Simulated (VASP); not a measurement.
Input:

```
Rh
1.0
    0.00000     1.87599     1.87599
    1.87599     0.00000     1.87599
    1.87599     1.87599     0.00000
Rh
1
Direct
  0.00000   0.00000   0.00000
```

The numbers are results of LDA (Ceperley-Alder, Perdew-Zunger), VASP's LDA PAW potentials (set 64) (plane waves; VASP), not measurements. Run with 480 eV cut-off, 20×20×20 Γ-centred mesh, first-order Methfessel-Paxton smearing of 0.10 eV, potentials Rh_pv.

Stress in GPa, positive for a compressed cell; the cube axes lie along x, y and z, and the ions stay on their sites.

```
strain                         σxx     σyy    σzz
--------------------------  ------  ------  -----
none                          1.33    1.33   1.33
εxx = +0.5 %, εyy = +0.5 %   -2.25   -2.25  -0.94
εxx = -0.5 %, εyy = -0.5 %    5.13    5.13   3.71
εxx = +1.0 %, εyy = +1.0 %   -5.62   -5.62  -3.09
εxx = -1.0 %, εyy = -1.0 %    9.18    9.18   6.19
εxx = +1.5 %, εyy = +1.5 %   -8.79   -8.79  -5.11
εxx = -1.5 %, εyy = -1.5 %   13.47   13.47   8.81
εxx = +2.0 %, εyy = +2.0 %  -11.79  -11.79  -7.01
εxx = -2.0 %, εyy = -2.0 %   18.02   18.02  11.56
```

Q: Fit C11 and C12 to these rows, and predict the stress for εxx = -3.0 %, εyy = -3.0 %.

A: Least squares on Δσ_i = −C11 ε_i − C12 (ε_j + ε_k) over all components shown gives C11 = 511 GPa and C12 = 232 GPa, and so σxx, σyy, σzz = 23.63, 23.63, 15.25 GPa. The run gave 27.94, 27.94, 17.51 GPa; the difference holds the non-linear terms and numerical noise.

Left out are shears, moved atoms, failed runs and, from the fit, strains over 2.5 %.

The compound is Rh in the fcc structure.
